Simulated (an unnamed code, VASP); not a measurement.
# AlPt3N in two plane-wave programs, part 2 of 2

Aim: how closely do two programs agree when they are given the same cell, functional and k mesh? The cell is generated by rule, not measured, and may not be a known phase. The cell is taken from a series of runs on this material, whose earlier steps may have relaxed, scaled, displaced or heated it; both programs get it as it stands.

VASP 6.6.1 and the unnamed code.

So far. Step 3 (VASP: single point, RPBE, pair 1): The run ends at a pressure of 0.01 GPa, with forces up to 0.11 eV/Å. Step 5 (unnamed code: single point, RPBE, pair 2): The run ends at a pressure of 0.21 GPa, with forces up to 0.20 eV/Å.

**6. VASP: single point, RPBE, pair 2**

Level of this step: RPBE; plane waves and PAW (Al, Pt, N); invented cell (VASP).

The same cell, functional, mesh and smearing now go to VASP, with its own data sets.

The input, INCAR:

```
SYSTEM = AlPt3N
PREC = Accurate
ENCUT = 600
EDIFF = 1E-06
NELM = 120
ISMEAR = 1
SIGMA = 0.2
LREAL = .FALSE.
ALGO = Normal
GGA = RP
NBANDS = 25
LASPH = .TRUE.
LORBIT = 11
LWAVE = .FALSE.
LCHARG = .FALSE.
ISIF = 2
GGA_COMPAT = .FALSE.
KPAR = 2
```

The input, POSCAR:

```
AlPt3N
1.0
    4.2086436197      0.0000000000      0.0000000000
    0.0000000000      4.2086436197      0.0000000000
    0.0000000000      0.0000000000      4.2086436197
Al Pt N
1 3 1
Direct
    0.0097380897      0.9902619103      0.9902619103
    0.4979848709      0.5020151291      0.9981045624
    0.4979848709      0.9981045624      0.5020151291
    0.0018954376      0.5020151291      0.5020151291
    0.5109745623      0.4890254377      0.4890254377
```

The input, KPOINTS:

```
Automatic mesh
0
Gamma
8 8 8
0 0 0
```

The projector-augmented-wave data sets are Al, Pt and N (PBE family, release 64).

Started as:

```console
mpirun -np 2 vasp_std
```

Numbers of over 12 decimals in the logs are rounded to 6 here.

The log of the run:

```text
[banner, memory and clock lines left out]
running    2 mpi-ranks, on    1 nodes
[...]
[... a notice as in an earlier step ...]

 LDA part: xc-table for (Slater+PW92), standard interpolation
 POSCAR, INCAR and KPOINTS ok, starting setup
[...]
entering main loop
       N       E                     dE             d eps       ncg     rms          rms(c)
DAV:   1     0.237481121882E+03    0.23748E+03   -0.20406E+04  3250   0.158E+03
DAV:   2    -0.157478496239E+02   -0.25323E+03   -0.24306E+03  3870   0.317E+02
DAV:   3    -0.277808570788E+02   -0.12033E+02   -0.11775E+02  3883   0.685E+01
DAV:   4    -0.279529105155E+02   -0.17205E+00   -0.17165E+00  3751   0.882E+00
[...]
DAV:  11    -0.261203369541E+02    0.47942E-04   -0.15958E-04  4115   0.996E-02    0.194E-02
DAV:  12    -0.261203377205E+02   -0.76632E-06   -0.24413E-05  3763   0.304E-02    0.143E-02
DAV:  13    -0.261203373571E+02    0.36332E-06   -0.75702E-06  3483   0.166E-02
   1 F= -.26120337E+02 E0= -.26121850E+02  d E =0.453804E-02
```

Hardware: 2 MPI ranks of AMD EPYC 9R14 (Zen 4), shared host.

Parts of OUTCAR (step 6):

```text
  Total        0.0812532      0.0812532      0.0812532      0.0095452     -0.0095452      0.0095452
  in kB        1.7463225      1.7463225      1.7463225      0.2051484     -0.2051484      0.2051484
  external PRESSURE =       1.7463225 kB  Pullay stress =       0.0000000 kB

 POSITION                                       TOTAL-FORCE (eV/Angst)
 -----------------------------------------------------------------------------------
      0.04098      4.16766      4.16766         0.077377     -0.077377     -0.077377
      2.09584      2.11280      4.20067        -0.112030      0.112030     -0.144194
      2.09584      4.20067      2.11280        -0.112030     -0.144194      0.112030
      0.00798      2.11280      2.11280         0.144194      0.112030      0.112030
      2.15051      2.05813      2.05813         0.002490     -0.002490     -0.002490
 -----------------------------------------------------------------------------------
    total drift:                                0.000078     -0.000078     -0.000078

  FREE ENERGIE OF THE ION-ELECTRON SYSTEM (eV)
  ---------------------------------------------------
  free  energy   TOTEN  =       -26.1203373571 eV

  energy  without entropy=      -26.1248753995  energy(sigma->0) =      -26.12185004

[... 2 parts as in an earlier step ...]

[... 1 further part left out ...]
[key lines of the parts left out:]
E-fermi :   9.4964
```

The run ends at a pressure of 0.17 GPa, with forces up to 0.21 eV/Å.

**7. Differences**

What differs besides the data sets and the points named for the pairs above, as far as they apply: the data sets hold 62 valence electrons in the unnamed code (on its default PAW (the set named soft_2) files) and 38 in VASP. Total energies have different zeros and are not compared.

Both answers:

```
      quantity  unnamed  VASP  difference
pressure (GPa)    0.21  0.17       +0.04
```

Forces (eV/Å; atoms numbered as in POSCAR):

```
atom        unnamed x, y, z           VASP x, y, z
 Al1  0.076, -0.076, -0.076  0.077, -0.077, -0.077
 Pt2  -0.110, 0.110, -0.120  -0.112, 0.112, -0.144
 Pt3  -0.110, -0.120, 0.110  -0.112, -0.144, 0.112
 Pt4    0.120, 0.110, 0.110    0.144, 0.112, 0.112
  N5  0.023, -0.023, -0.023  0.002, -0.002, -0.002
```

The forces differ by 14 meV/Å r.m.s., which is 13.9 % of the r.m.s. force of 0.102 eV/Å (both taken over all components).

**8. Further runs**

Further runs change the set-up of one program: the unnamed code's method, potentials or start, or VASP's data sets, cutoff or form of LDA. The table gives the unnamed code less VASP for each quantity, since a change that brings one quantity closer may part another.

```
                                       run  r.m.s. force difference (meV/Å)  pressure (GPa)
                                  as above                               14           0.039
VASP with the data sets Al, Pt_sv_GW and N                              3.5            0.64
```

**9. VASP: single point, RPBE, pair 3**

With cell and atoms fixed, the geometry can't cause a difference; cores, projectors, grids and the points listed under the comparison can.

INCAR is that of step 6.

The input, POSCAR:

```
AlPt3N
1.0
    4.2086436197      0.0000000000      0.0000000000
    0.0000000000      4.2086436197      0.0000000000
    0.0000000000      0.0000000000      4.2086436197
Al Pt N
1 3 1
Direct
    0.0170416570      0.9829583430      0.9829583430
    0.4964735241      0.5035264759      0.9966829842
    0.4964735241      0.9966829842      0.5035264759
    0.0033170158      0.5035264759      0.5035264759
    0.5192054840      0.4807945160      0.4807945160
```

KPOINTS is that of step 6.

Started as:

```console
mpirun -np 2 vasp_std
```

The log of the run:

```text
[... set-up lines as in an earlier step ...]
 entering main loop
       N       E                     dE             d eps       ncg     rms          rms(c)
DAV:   1     0.237463663162E+03    0.23746E+03   -0.20392E+04  3250   0.158E+03
DAV:   2    -0.156326605664E+02   -0.25310E+03   -0.24297E+03  3840   0.317E+02
DAV:   3    -0.278237795194E+02   -0.12191E+02   -0.11921E+02  3931   0.688E+01
DAV:   4    -0.279948562081E+02   -0.17108E+00   -0.17070E+00  3729   0.883E+00
[...]
DAV:  11    -0.261363275644E+02    0.50616E-04   -0.18363E-04  3948   0.108E-01    0.192E-02
DAV:  12    -0.261363285577E+02   -0.99329E-06   -0.30129E-05  3831   0.333E-02    0.143E-02
DAV:  13    -0.261363282471E+02    0.31063E-06   -0.72619E-06  3412   0.165E-02
   1 F= -.26136328E+02 E0= -.26138039E+02  d E =0.513213E-02
```

OUTCAR, selected parts (step 9):

```text
  Total        0.2981325      0.2981325      0.2981325      0.0370876     -0.0370876      0.0370876
  in kB        6.4075708      6.4075708      6.4075708      0.7971001     -0.7971001      0.7971001
  external PRESSURE =       6.4075708 kB  Pullay stress =       0.0000000 kB

 POSITION                                       TOTAL-FORCE (eV/Angst)
 -----------------------------------------------------------------------------------
      0.07172      4.13692      4.13692         0.124238     -0.124238     -0.124238
      2.08948      2.11916      4.19468        -0.167177      0.167177     -0.276404
      2.08948      4.19468      2.11916        -0.167177     -0.276404      0.167177
      0.01396      2.11916      2.11916         0.276404      0.167177      0.167177
      2.18515      2.02349      2.02349        -0.066288      0.066288      0.066288
 -----------------------------------------------------------------------------------
    total drift:                                0.000040     -0.000040     -0.000040

  FREE ENERGIE OF THE ION-ELECTRON SYSTEM (eV)
  ---------------------------------------------------
  free  energy   TOTEN  =       -26.1363282471 eV

  energy  without entropy=      -26.1414603737  energy(sigma->0) =      -26.13803896

[... 2 parts as in an earlier step ...]

[... 1 further part left out ...]
[key lines of the parts left out:]
E-fermi :   9.4974
```

The run ends at a pressure of 0.64 GPa, with forces up to 0.36 eV/Å.

**10. The unnamed code: single point, RPBE, pair 3**

The same cell, functional, mesh and smearing now go to the unnamed code, which takes its cutoff from its data sets.

The cell is taken from a series of runs on this material, whose earlier steps may have relaxed, scaled, displaced or heated it; both programs get it as it stands.

The input, input.yaml:

```yaml
crystal:
  lattice:
    - [4.2086436197, 0.0, 0.0]
    - [0.0, 4.2086436197, 0.0]
    - [0.0, 0.0, 4.2086436197]
  atoms:
    - { symbol: Al, position: [0.017041657, -0.017041657, -0.017041657] }
    - { symbol: Pt, position: [0.4964735241, 0.5035264759, -0.0033170158] }
    - { symbol: Pt, position: [0.4964735241, -0.0033170158, 0.5035264759] }
    - { symbol: Pt, position: [0.0033170158, 0.5035264759, 0.5035264759] }
    - { symbol: "N", position: [0.519205484, 0.480794516, 0.480794516] }
kpoints:
  mp_grid: { grid: [8, 8, 8] }
hamiltonian:
  xc: rpbe
scf:
  occupations: { method: methfessel_paxton, width: 0.2 }
output:
  forces: true
  stress: true
  eigenvalues: true
```

Started as:

```console
dft run input.yaml --threads 8 --pin off --max-ram 14336MiB --backend cpu --events-out ev --progress --plain --runs-dir out
```

The log of the run:

```text
[...]
Crystal: 5 atoms, lattice volume = 74.546 Å³
Basis set: ecut = 420 eV, 1419 PW (Γ), exchange–correlation on 60×60×60 points (8 copies of the dense FFT grid, shifted against one another)
Bands: 38, of which v1, the nominal top of the filled ones, is band 31 counted from 1 (30 counted from 0)
Symmetry: 6 space group operations
[...]
k-points: 65 of 512 (time reversal used)
[...]
k-point 0: bands = [... 27 lower, 16.3498, 16.3631, 16.3631, 16.3821, 18.0492, 18.0492, 18.0595, 18.3677, ... 3 higher]
  k-point 1: bands = [... 27 lower, 16.2232, 16.2892, 16.3190, 16.3894, 17.6845, 18.3425, 18.3496, 18.5388, ... 3 higher]
  k-point 2: bands = [... 27 lower, 15.8581, 16.1299, 16.2501, 16.3934, 17.6172, 18.5086, 19.1254, 19.1856, ... 3 higher]
  k-point 64: bands = [... 27 lower, 15.0130, 16.1814, 16.1827, 16.1827, 17.8428, 17.8428, 17.8749, 18.4483, ... 3 higher]
[key lines of the parts left out:]
SCF converged after 7 iterations
Free energy (F): -38534.590161 eV
Fermi energy:    17.156612 eV
P = ⅓ Tr σ = 0.6701 GPa (6.701 kbar)
```

Wall time 1.7 s (8 threads of Arm Neoverse V2, shared host); peak memory 0.47 GiB.

The run ends at a pressure of 0.67 GPa, with forces up to 0.33 eV/Å.

**11. Comparison**

What differs besides the data sets and the points named for the pairs above, as far as they apply: the data sets hold 62 valence electrons in the unnamed code (on its default PAW (the set named soft_2) files) and 38 in VASP. Total energies have different zeros and are not compared.

Both answers:

```
      quantity  unnamed  VASP  difference
pressure (GPa)    0.67  0.64       +0.03
```

Forces (eV/Å; atoms numbered as in POSCAR):

```
atom        unnamed x, y, z           VASP x, y, z
 Al1  0.122, -0.122, -0.122  0.124, -0.124, -0.124
 Pt2  -0.163, 0.163, -0.235  -0.167, 0.167, -0.276
 Pt3  -0.163, -0.235, 0.163  -0.167, -0.276, 0.167
 Pt4    0.235, 0.163, 0.163    0.276, 0.167, 0.167
  N5   -0.032, 0.032, 0.032   -0.066, 0.066, 0.066
```

The forces differ by 24 meV/Å r.m.s., which is 13.9 % of the r.m.s. force of 0.174 eV/Å (both taken over all components).

**12. Outcome**

| Item | Value |
| --- | --- |
| r.m.s. force difference (single point, RPBE, pair 1) | 7.1 meV/Å |
| r.m.s. force difference (single point, RPBE, pair 2) | 14 meV/Å |
| r.m.s. force difference (single point, RPBE, pair 3) | 24 meV/Å |

In words: The r.m.s. force difference is 24 meV/Å (single point, RPBE, pair 3), beyond the 12 meV/Å picked in this series as the mark of a large difference. The data sets hold unlike numbers of valence electrons (62 in the unnamed code and 38 in VASP), so part of the differences may come from the potentials. Single point, RPBE, pair 2, VASP with the data sets Al, Pt_sv_GW and N: r.m.s. force difference goes from 14 to 3.5 meV/Å; the difference in pressure goes from 0.039 to 0.64 GPa. What causes the difference of the single point, RPBE, pair 3 pair stays open here. 5 further pairs of this series are not shown here. Such differences can come from data sets, numerical settings and the points named under the comparisons, not from the functional's error against experiment.

[Lines on the potential files, build, host, timing and source positions are cut from VASP's logs without a mark.]

[Logs are printed without paths, hosts, clocks, repeated set-up lines and the standing remarks that a program may print on its own settings, such as how far it seeks lower states.]

[Hosts, paths, dates, database ids (printed as entryN), source tags and the programs' standing remarks are cut or masked in the printed files.]

[VASP runs that did not converge can be left out without a line of their own.]
